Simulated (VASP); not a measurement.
OSZICAR of a VASP run on LiF:

**OSZICAR**
```
       N       E                     dE             d eps       ncg     rms          rms(c)
DAV:   1    -0.761502621450E+02   -0.76150E+02   -0.99798E-06  1399   0.348E-02    0.251E-03
DAV:   2    -0.761502622457E+02   -0.10068E-06   -0.39209E-06  1246   0.994E-03    0.227E-03
DAV:   3    -0.761502621012E+02    0.14445E-06   -0.78941E-07   888   0.725E-03    0.735E-04
DAV:   4    -0.761502620610E+02    0.40229E-07   -0.24038E-07   880   0.348E-03
   1 F= -.76150262E+02 E0= -.76150262E+02  d E =-.284610E-13
```

### Question
Which electronic solver shows in the log?

### Answer
It is blocked Davidson (ALGO = Normal, or the opening steps of other solvers). The INCAR had ALGO = Normal.

### Question
Can the final energy be trusted as converged?

### Answer
Self-consistency was reached. It stopped with EDIFF = 1E-6, NELM = 100 (PBE GGA, plane waves, VASP's PBE PAW potentials (set 64)).

The cell is a thin slab with vacuum, built from LiF (rock salt): (110) face.
